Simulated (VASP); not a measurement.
Method: PBEsol GGA, VASP's PBE PAW potentials (set 64) (plane waves; VASP).

VASP ran on this input.

POSCAR:
```
MoIr
1
    4.4095396549     0.0000000000     0.0000000000
    0.0000000000     2.7510852550     0.0000000000
    0.0000000000     0.0000000000     4.7880997202
Mo Ir
2 2
Direct
  0.2500000000   0.0000000000   0.8288700108
  0.7500000000   0.0000000000   0.1711299892
  0.2500000000   0.5000000000   0.3238134385
  0.7500000000   0.5000000000   0.6761865615
```

KPOINTS:
```
Automatic mesh
0
Gamma
6 10 6
0 0 0
```

INCAR:
```
SYSTEM = MoIr
PREC = Accurate
ENCUT = 400
EDIFF = 1E-6
NELM = 100
ALGO = Normal
LREAL = .FALSE.
LASPH = .TRUE.
ISMEAR = 1
SIGMA = 0.1
GGA = PS
LMAXMIX = 6
LWAVE = .FALSE.
LCHARG = .FALSE.
IBRION = 2
ISIF = 3
NSW = 60
EDIFFG = -0.02
```

POTCAR, in this order: Mo_sv Ir (PBE.64 set). Program: vasp_std.

### Question
What will the output report for the number of irreducible k-points (NKPTS), number of bands (NBANDS), largest plane-wave count, number of space-group operations, FFT grid (NGX, NGY, NGZ)?

### Answer

```
Item                                          Result
--------------------------------------  ------------
number of irreducible k-points (NKPTS)            96
number of bands (NBANDS)                          27
largest plane-wave count                        1078
number of space-group operations                   8
FFT grid (NGX, NGY, NGZ)                30 × 18 × 32
```

The structure comes from a computed database's MoIr entry (Pmma); how it stands against other phases isn't given here. This run relaxes it. Symmetry was kept, so distortions that lower it aren't found. The start is the result of an earlier pass.
